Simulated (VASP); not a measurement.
# A VASP study of Gd (Gadolinium) (LDA + U): structure first, properties next, part 8 of 12

What structure does Gd (Gadolinium) take at this level, and what are its properties? The start is a cell from a database of measured crystal structures.

VASP 6.6.1, plane waves and PAW; the level of theory is named at each step.

Still holding for the runs below: The magnetic order is the lowest of the few collinear ones that converged above; longer or canted patterns were not tried. The k-mesh is coarse for a metal.

So far, moment of the cell, from the last line of the log (μB): step 2 (magnetic order: ferromagnetic) 15.5; step 8 (full relaxation (LDA + U)) 15.4; step 9 (second relaxation) 15.3. The relaxed cell has a = 3.503, c = 5.598 Å (conventional setting).

## Step 10: Single point with fields (LDA + U)

Level of this step: LDA, DFT+U (Gd f 5 eV), spin-polarised from a ferromagnetic start; plane waves and PAW (Gd) (VASP).

The relaxed cell gets a fresh self-consistent run, on a basis set for its own volume, to fix the density and to check the remaining stress.

The input, INCAR:

```
SYSTEM = Gd
PREC = Accurate
ENCUT = 450
EDIFF = 1E-06
NELM = 150
ISMEAR = 1
SIGMA = 0.2
LREAL = .FALSE.
ALGO = Normal
GGA = CA
NBANDS = 34
ISPIN = 2
MAGMOM = 7.12 7.12
LDAU = .TRUE.
LDAUTYPE = 2
LDAUL = 3
LDAUU = 5
LDAUJ = 0
LDAUPRINT = 1
LASPH = .TRUE.
LMAXMIX = 6
AMIX = 0.2
BMIX = 1E-04
AMIX_MAG = 0.8
BMIX_MAG = 1E-04
LORBIT = 11
LWAVE = .FALSE.
LCHARG = .TRUE.
ISIF = 2
LELF = .TRUE.
LVHAR = .TRUE.
```

The input, POSCAR:

```
Gd
1.0
    3.5030593686      0.0000000000      0.0000000000
   -1.7515296843      3.0337384041      0.0000000000
    0.0000000000      0.0000000000      5.5976249190
Gd
2
Direct
    0.3333333333      0.6666666667      0.2500000000
    0.6666666667      0.3333333333      0.7500000000
```

The input, KPOINTS:

```
Automatic mesh
0
Gamma
7 7 4
0 0 0
```

PAW data sets: Gd (PBE family, release 64).

Run with:

```
$ mpirun -np 4 vasp_std
```

The log of the run:

```text
[banner, memory and clock lines left out]
running    4 mpi-ranks, on    1 nodes
 distrk:  each k-point on    4 cores,    1 groups
 distr:  one band on    1 cores,    4 groups

 POSCAR found type information on POSCAR Gd
 POSCAR found :  1 types and       2 ions
 [... a notice as in an earlier step ...]

 LDA part: xc-table for (Slater(with rela. corr.)+CA(PZ))
 , standard interpolation
|                                                                             |
|           W    W    AA    RRRRR   N    N  II  N    N   GGGG   !!!           |
|           W    W   A  A   R    R  NN   N  II  NN   N  G    G  !!!           |
|           W    W  A    A  R    R  N N  N  II  N N  N  G       !!!           |
|           W WW W  AAAAAA  RRRRR   N  N N  II  N  N N  G  GGG   !            |
|           WW  WW  A    A  R   R   N   NN  II  N   NN  G    G                |
|           W    W  A    A  R    R  N    N  II  N    N   GGGG   !!!           |
|                                                                             |
|     The number of bands has been changed from the values supplied in        |
|     The orbitals not found in the WAVECAR file will be initialized with     |
|     random numbers, which is usually adequate. For correlated               |
|     calculations, however, you should redo the groundstate calculation.     |
|     I found NBANDS = 34. Now, NBANDS = 36.                                  |
|                                                                             |

 POSCAR, INCAR and KPOINTS ok, starting setup
 FFT: planning ... GRIDC
 FFT: planning ... GRID_SOFT
 FFT: planning ... GRID
 WAVECAR not read
 entering main loop
       N       E                     dE             d eps       ncg     rms          rms(c)
DAV:   1     0.248256399434E+03    0.24826E+03   -0.10375E+04  5172   0.442E+03
DAV:   2     0.393241584367E+02   -0.20893E+03   -0.17755E+03  4868   0.430E+02
DAV:   3    -0.549070791609E+01   -0.44815E+02   -0.42867E+02  5500   0.139E+02
DAV:   4    -0.128476404076E+02   -0.73569E+01   -0.72732E+01  6620   0.483E+01
DAV:   5    -0.136499281907E+02   -0.80229E+00   -0.79885E+00  6644   0.162E+01    0.545E+01
DAV:   6    -0.219828969963E+02   -0.83330E+01   -0.81985E+00  5364   0.922E+01    0.364E+01
DAV:   7    -0.226796657585E+02   -0.69677E+00   -0.19185E+00  6176   0.171E+01    0.440E+01
DAV:   8    -0.227023749959E+02   -0.22709E-01   -0.23833E-01  5880   0.225E+00    0.542E+01
DAV:   9    -0.227069614974E+02   -0.45865E-02   -0.50145E-02  5696   0.229E+00    0.333E+01
DAV:  10    -0.227133216287E+02   -0.63601E-02   -0.36492E-02  5776   0.134E+00    0.453E+00
DAV:  11    -0.227132274218E+02    0.94207E-04   -0.42418E-03  5348   0.623E-01    0.283E+00
DAV:  12    -0.227125440189E+02    0.68340E-03   -0.12189E-03  5832   0.434E-01    0.199E+00
DAV:  13    -0.227121214345E+02    0.42258E-03   -0.13158E-03  6364   0.287E-01    0.124E+00
DAV:  14    -0.227121242613E+02   -0.28268E-05   -0.27459E-04  6084   0.906E-02    0.294E-01
DAV:  15    -0.227121078483E+02    0.16413E-04   -0.64592E-05  5080   0.110E-01    0.338E-02
DAV:  16    -0.227121065121E+02    0.13362E-05   -0.15586E-05  6528   0.361E-02    0.883E-02
DAV:  17    -0.227121065114E+02    0.65484E-09   -0.14481E-06  3880   0.798E-03
   1 F= -.22712107E+02 E0= -.22711892E+02  d E =-.643527E-03  mag=    15.3491
```

Elapsed: 13 s, on 4 MPI ranks of Intel Xeon 6975P-C (Granite Rapids), shared host; peak memory 0.52 GiB.

Parts of OUTCAR (step 10):

```text
   k-points           NKPTS =     24   k-points in BZ     NKDIM =     24   number of bands    NBANDS=     36

   ENCUT  =  450.0 eV  33.07 Ry    5.75 a.u.   6.06  6.06  9.68*2*pi/ulx,y,z

   NELECT =      36.0000    total number of electrons

atom =   1  type =  1  l = 3

 onsite density matrix

spin component  1

  0.9899  0.0000 -0.0000  0.0000  0.0000  0.0000  0.0000
  0.0000  0.9892 -0.0000  0.0000  0.0000  0.0000  0.0000
 -0.0000 -0.0000  0.9886  0.0000 -0.0000 -0.0000  0.0000
  0.0000  0.0000  0.0000  0.9897  0.0000 -0.0000 -0.0000
  0.0000  0.0000 -0.0000  0.0000  0.9886 -0.0000 -0.0000
  0.0000  0.0000 -0.0000 -0.0000 -0.0000  0.9892  0.0000
  0.0000  0.0000  0.0000 -0.0000 -0.0000  0.0000  0.9886

spin component  2

  0.0021  0.0000 -0.0000 -0.0000 -0.0000  0.0000 -0.0000
  0.0000  0.0018  0.0000 -0.0000 -0.0000  0.0000 -0.0000
 -0.0000  0.0000  0.0010 -0.0000  0.0000 -0.0000  0.0000
 -0.0000 -0.0000 -0.0000  0.0016 -0.0000 -0.0000  0.0000
 -0.0000 -0.0000  0.0000 -0.0000  0.0010  0.0000 -0.0000
  0.0000  0.0000 -0.0000 -0.0000  0.0000  0.0018 -0.0000
 -0.0000 -0.0000  0.0000  0.0000 -0.0000 -0.0000  0.0009

 occupancies and eigenvectors

  o =  0.0009  v =  0.0000  0.0000  0.0000  0.0000  0.0000  0.0000  0.0000  0.0000  0.0000 -0.0000  0.0000  0.0000 -0.0000  1.0000      0.0000  0.0000  0.0000  0.0000  0.0000  0.0000  0.0000  0.0000  0.0000  0.0000  0.0000  0.0000  0.0000  0.0000
  o =  0.0010  v =  0.0000  0.0000  0.0000  0.0000  0.0000  0.0000  0.0000 -0.0000 -0.0000 -1.0000 -0.0000  0.0001 -0.0000 -0.0000      0.0000  0.0000  0.0000  0.0000  0.0000  0.0000  0.0000  0.0000  0.0000  0.0000  0.0000  0.0000  0.0000  0.0000
  o =  0.0010  v =  0.0000  0.0000  0.0000  0.0000  0.0000  0.0000  0.0000  0.0000 -0.0000  0.0001 -0.0000  1.0000 -0.0000 -0.0000      0.0000  0.0000  0.0000  0.0000  0.0000  0.0000  0.0000  0.0000  0.0000  0.0000  0.0000  0.0000  0.0000  0.0000
  o =  0.0016  v =  0.0000  0.0000  0.0000  0.0000  0.0000  0.0000  0.0000  0.0000  0.0000 -0.0000  1.0000  0.0000  0.0000 -0.0000      0.0000  0.0000  0.0000  0.0000  0.0000  0.0000  0.0000  0.0000  0.0000  0.0000  0.0000  0.0000  0.0000  0.0000
  o =  0.0018  v =  0.0000  0.0000  0.0000  0.0000  0.0000  0.0000  0.0000  0.0000 -0.9996  0.0000 -0.0000 -0.0000  0.0298  0.0000      0.0000  0.0000  0.0000  0.0000  0.0000  0.0000  0.0000  0.0000  0.0000  0.0000  0.0000  0.0000  0.0000  0.0000
  o =  0.0018  v =  0.0000  0.0000  0.0000  0.0000  0.0000  0.0000  0.0000 -0.0000  0.0298 -0.0000 -0.0000  0.0000  0.9996  0.0000      0.0000  0.0000  0.0000  0.0000  0.0000  0.0000  0.0000  0.0000  0.0000  0.0000  0.0000  0.0000  0.0000  0.0000
  o =  0.0021  v =  0.0000  0.0000  0.0000  0.0000  0.0000  0.0000  0.0000  1.0000  0.0000 -0.0000 -0.0000 -0.0000  0.0000 -0.0000      0.0000  0.0000  0.0000  0.0000  0.0000  0.0000  0.0000  0.0000  0.0000  0.0000  0.0000  0.0000  0.0000  0.0000
  o =  0.9886  v = -0.0000  0.0000  0.0000  0.0000  0.0000  0.0000  1.0000  0.0000  0.0000  0.0000  0.0000  0.0000  0.0000  0.0000      0.0000  0.0000  0.0000  0.0000  0.0000  0.0000  0.0000  0.0000  0.0000  0.0000  0.0000  0.0000  0.0000  0.0000
  o =  0.9886  v =  0.0000 -0.0000  1.0000  0.0000  0.0000  0.0000 -0.0000  0.0000  0.0000  0.0000  0.0000  0.0000  0.0000  0.0000      0.0000  0.0000  0.0000  0.0000  0.0000  0.0000  0.0000  0.0000  0.0000  0.0000  0.0000  0.0000  0.0000  0.0000
  o =  0.9886  v =  0.0000  0.0000  0.0000 -0.0000 -1.0000  0.0000  0.0000  0.0000  0.0000  0.0000  0.0000  0.0000  0.0000  0.0000      0.0000  0.0000  0.0000  0.0000  0.0000  0.0000  0.0000  0.0000  0.0000  0.0000  0.0000  0.0000  0.0000  0.0000
  o =  0.9892  v =  0.0000  0.1526  0.0000 -0.0000 -0.0000 -0.9883 -0.0000  0.0000  0.0000  0.0000  0.0000  0.0000  0.0000  0.0000      0.0000  0.0000  0.0000  0.0000  0.0000  0.0000  0.0000  0.0000  0.0000  0.0000  0.0000  0.0000  0.0000  0.0000
[...]
o =  0.0010  v =  0.0000  0.0000  0.0000  0.0000  0.0000  0.0000  0.0000 -0.0000 -0.0000 -1.0000  0.0000  0.0001 -0.0000 -0.0000      0.0000  0.0000  0.0000  0.0000  0.0000  0.0000  0.0000  0.0000  0.0000  0.0000  0.0000  0.0000  0.0000  0.0000
  o =  0.0010  v =  0.0000  0.0000  0.0000  0.0000  0.0000  0.0000  0.0000 -0.0000  0.0000 -0.0001 -0.0000 -1.0000  0.0000  0.0000      0.0000  0.0000  0.0000  0.0000  0.0000  0.0000  0.0000  0.0000  0.0000  0.0000  0.0000  0.0000  0.0000  0.0000
  o =  0.0016  v =  0.0000  0.0000  0.0000  0.0000  0.0000  0.0000  0.0000  0.0000  0.0000  0.0000  1.0000  0.0000  0.0000  0.0000      0.0000  0.0000  0.0000  0.0000  0.0000  0.0000  0.0000  0.0000  0.0000  0.0000  0.0000  0.0000  0.0000  0.0000
  o =  0.0018  v =  0.0000  0.0000  0.0000  0.0000  0.0000  0.0000  0.0000 -0.0000 -0.9972  0.0000 -0.0000 -0.0000  0.0752  0.0000      0.0000  0.0000  0.0000  0.0000  0.0000  0.0000  0.0000  0.0000  0.0000  0.0000  0.0000  0.0000  0.0000  0.0000
  o =  0.0018  v =  0.0000  0.0000  0.0000  0.0000  0.0000  0.0000  0.0000  0.0000 -0.0752  0.0000  0.0000 -0.0000 -0.9972 -0.0000      0.0000  0.0000  0.0000  0.0000  0.0000  0.0000  0.0000  0.0000  0.0000  0.0000  0.0000  0.0000  0.0000  0.0000
  o =  0.0021  v =  0.0000  0.0000  0.0000  0.0000  0.0000  0.0000  0.0000  1.0000 -0.0000 -0.0000 -0.0000 -0.0000  0.0000 -0.0000      0.0000  0.0000  0.0000  0.0000  0.0000  0.0000  0.0000  0.0000  0.0000  0.0000  0.0000  0.0000  0.0000  0.0000
  o =  0.9886  v =  0.0000  0.0000 -0.0000  0.0000 -0.0000  0.0000 -1.0000  0.0000  0.0000  0.0000  0.0000  0.0000  0.0000  0.0000      0.0000  0.0000  0.0000  0.0000  0.0000  0.0000  0.0000  0.0000  0.0000  0.0000  0.0000  0.0000  0.0000  0.0000
  o =  0.9886  v = -0.0000 -0.0000 -1.0000 -0.0000 -0.0000  0.0000  0.0000  0.0000  0.0000  0.0000  0.0000  0.0000  0.0000  0.0000      0.0000  0.0000  0.0000  0.0000  0.0000  0.0000  0.0000  0.0000  0.0000  0.0000  0.0000  0.0000  0.0000  0.0000
  o =  0.9886  v =  0.0000 -0.0000  0.0000 -0.0000 -1.0000 -0.0000  0.0000  0.0000  0.0000  0.0000  0.0000  0.0000  0.0000  0.0000      0.0000  0.0000  0.0000  0.0000  0.0000  0.0000  0.0000  0.0000  0.0000  0.0000  0.0000  0.0000  0.0000  0.0000
  o =  0.9892  v =  0.0000  0.9997 -0.0000 -0.0000 -0.0000 -0.0244  0.0000  0.0000  0.0000  0.0000  0.0000  0.0000  0.0000  0.0000      0.0000  0.0000  0.0000  0.0000  0.0000  0.0000  0.0000  0.0000  0.0000  0.0000  0.0000  0.0000  0.0000  0.0000
  o =  0.9892  v =  0.0000 -0.0244  0.0000 -0.0000  0.0000 -0.9997 -0.0000  0.0000  0.0000  0.0000  0.0000  0.0000  0.0000  0.0000      0.0000  0.0000  0.0000  0.0000  0.0000  0.0000  0.0000  0.0000  0.0000  0.0000  0.0000  0.0000  0.0000  0.0000
  o =  0.9897  v = -0.0000  0.0000 -0.0000  1.0000 -0.0000 -0.0000  0.0000  0.0000  0.0000  0.0000  0.0000  0.0000  0.0000  0.0000      0.0000  0.0000  0.0000  0.0000  0.0000  0.0000  0.0000  0.0000  0.0000  0.0000  0.0000  0.0000  0.0000  0.0000
  o =  0.9899  v =  1.0000 -0.0000 -0.0000  0.0000  0.0000  0.0000  0.0000  0.0000  0.0000  0.0000  0.0000  0.0000  0.0000  0.0000      0.0000  0.0000  0.0000  0.0000  0.0000  0.0000  0.0000  0.0000  0.0000  0.0000  0.0000  0.0000  0.0000  0.0000

 E-fermi :   3.2614

 spin component 1
 k-point     1 :       0.0000    0.0000    0.0000
  band No.  band energies     occupation
    ...
     20      -3.9456      1.00000
     21      -3.9170      1.00000
     22      -3.9113      1.00000
     23      -1.9151      1.00000
     24       0.5963      1.00000
     25       4.5492     -0.00000
     26       4.5492     -0.00000
     27       4.7078     -0.00000
     28       4.7927     -0.00000
     29       5.2566     -0.00000
    ...

 k-point     2 :       0.1429   -0.0000    0.0000
  band No.  band energies     occupation
    ...
     20      -3.9551      1.00000
     21      -3.9358      1.00000
     22      -3.9250      1.00000
     23      -1.3827      1.00000
     24       1.0985      1.00000
     25       3.7098     -0.00338
     26       3.9388     -0.00001
     27       4.7550     -0.00000
     28       5.0820     -0.00000
     29       5.3897     -0.00000
    ...

  Total        0.0089698      0.0089698      0.0026459     -0.0000000      0.0000000      0.0000000
  in kB        0.2415829      0.2415829      0.0712622     -0.0000000      0.0000000      0.0000000
  external PRESSURE =       0.1848093 kB  Pullay stress =       0.0000000 kB

  FREE ENERGIE OF THE ION-ELECTRON SYSTEM (eV)
  ---------------------------------------------------
  free  energy   TOTEN  =       -22.7121065114 eV

  energy  without entropy=      -22.7114629849  energy(sigma->0) =      -22.71189200

[... 6 parts as in an earlier step ...]

[... 16 further parts left out ...]
```

With spin, VASP writes an ELF for each channel.

This step gave:

```
SCF cycles : 17
bands      : 36
pressure   : 0.01848 GPa
```

Valence electrons inside each PAW sphere by angular momentum. Sphere charges, by row:

| atom | s (e) | p (e) | d (e) | f (e) | tot (e) |
| --- | --- | --- | --- | --- | --- |
| Gd1 | 2.08 | 5.525 | 0.677 | 6.928 | 15.21 |
| Gd2 | 2.08 | 5.525 | 0.677 | 6.928 | 15.21 |

Spin density in the ac plane at fractional y = 0.333, with atoms of Gd within 0.2 Å of it.

Ten even steps from '_' (0 e/Å³) to '@' (12 e/Å³), each cell a mean:
```
____________________________
____________________________
__________________....______
______________..--++==..____
______________::**@@%%--..__
______________::**@@%%==..__
______________..==**++::____
________________......______
____________________________
____________________________
____________________________
____________________________
____________________________
____________________________
____________________________
____________________________
____________________________
____________________________
____________________________
____________________________
____________________________
____________________________
```
Columns run along a (3.5 Å), rows up along c (5.6 Å). Atoms in or near the plane, at fractional coordinates: Gd at (0.67, 0.75).

Valence density in the ac plane at fractional y = 0.333, with atoms of Gd within 0.2 Å of it. It is the smooth field of the valence electrons, not physical close to the nuclei.

Values in e/Å³, 22 rows by 14 columns, each cell a mean:
```
 0  0  0  0  0  0  0  0  0  0  0  0  0  0
 0  0  0  0  0  0  0  1  1  1  1  1  0  0
 0  0  0  0  0  0  1  2  3  4  3  2  1  0
 0  0  0  0  0  0  1  4  7  9  8  5  2  1
 0  0  0  0  0  1  2  6 10 13 12  7  3  1
 0  0  0  0  0  1  2  6 10 13 12  8  3  1
 0  0  0  0  0  0  1  4  8 10  9  6  2  1
 0  0  0  0  0  0  1  2  3  5  4  2  1  0
 0  0  0  0  0  0  0  1  1  1  1  1  0  0
 0  0  0  0  0  0  0  0  0  0  0  0  0  0
 0  0  0  0  0  0  0  0  0  0  0  0  0  0
 0  0  0  0  0  0  0  0  0  0  0  0  0  0
 0  0  0  0  0  0  0  0  0  0  0  0  0  0
 0  0  0  0  0  0  0  0  0  0  0  0  0  0
 0  0  0  0  0  0  0  0  0  0  0  0  0  0
 0  1  1  1  0  0  0  0  0  0  0  0  0  0
 0  1  1  1  0  0  0  0  0  0  0  0  0  0
 0  0  1  0  0  0  0  0  0  0  0  0  0  0
 0  0  0  0  0  0  0  0  0  0  0  0  0  0
 0  0  0  0  0  0  0  0  0  0  0  0  0  0
 0  0  0  0  0  0  0  0  0  0  0  0  0  0
 0  0  0  0  0  0  0  0  0  0  0  0  0  0
```
Columns run along a (3.5 Å), rows up along c (5.6 Å). Atoms in or near the plane, at fractional coordinates: Gd at (0.67, 0.75).

Electrostatic potential energy in the ac plane at fractional y = 0.333, with atoms of Gd within 0.2 Å of it. With pseudopotentials it is smooth inside the atoms' cores, unlike the true potential.

Values in eV, 22 rows by 14 columns, each cell a mean:
```
  0   1   2   1   1  -1  -2  -5  -7  -8  -7  -6  -4  -1
 -1   1   1   1   0  -3  -6 -10 -12 -13 -13 -11  -8  -4
 -3   0   1   1  -2  -6 -10 -14 -14 -15 -15 -14 -12  -8
 -5  -1   0   0  -3  -8 -13 -15 -15 -15 -15 -15 -14 -11
 -6  -2   0  -1  -5 -10 -14 -15 -15 -15 -15 -15 -15 -13
 -6  -2   0  -1  -5 -10 -14 -15 -15 -15 -15 -15 -15 -13
 -5  -1   0  -1  -4  -9 -13 -15 -15 -15 -15 -15 -14 -12
 -3   0   1   0  -2  -6 -11 -14 -15 -15 -15 -14 -13  -9
 -1   1   1   1   0  -3  -7 -11 -13 -13 -13 -12  -9  -5
  0   1   2   1   1  -1  -3  -6  -8  -9  -8  -7  -4  -2
  1   1   1   1   1   0  -1  -2  -3  -3  -3  -2  -1   0
  0   0   0   0   0   0   0   0   0   0   0   0   0   0
 -1  -2  -3  -3  -2  -1   0   1   1   2   1   1   1   0
 -4  -5  -6  -6  -4  -2  -1   1   2   2   2   1   0  -1
 -6  -8  -9  -9  -7  -4  -2   0   1   2   2   1  -1  -3
 -8 -10 -11 -11  -9  -6  -3   0   1   2   2   0  -1  -4
 -8 -10 -11 -11  -9  -6  -3   0   1   2   2   0  -1  -4
 -7  -9 -10  -9  -8  -5  -2   0   1   2   2   1  -1  -3
 -4  -6  -7  -7  -5  -3  -1   1   2   2   2   1   0  -2
 -2  -3  -3  -3  -2  -1   0   1   1   2   2   1   1   0
  0   0  -1  -1   0   0   0   1   1   1   1   1   1   0
  1   1   1   1   1   0   0  -1  -1  -2  -2  -1   0   0
```
Columns run along a (3.5 Å; values clipped at the 3rd and 97th percentile), rows up along c (5.6 Å). Atoms in or near the plane, at fractional coordinates: Gd at (0.67, 0.75).

In this run the pressure is 0.02 GPa, small enough to go on.

[end of part 8 of 12]

[Lines on the potential files, build, host, timing and source positions are cut from VASP's logs without a mark.]

[Logs are printed without paths, hosts, clocks, repeated set-up lines and the standing remarks that a program may print on its own settings, such as how far it seeks lower states.]

[Hosts, paths, dates, database ids (printed as entryN), source tags and the programs' standing remarks are cut or masked in the printed files.]

[A measured line is paired with the nearest computed mode of its activity, which favours agreement.]

[In band tables of VASP the shares of atoms and orbitals are scaled to a sum of 1 inside the atoms' spheres.]
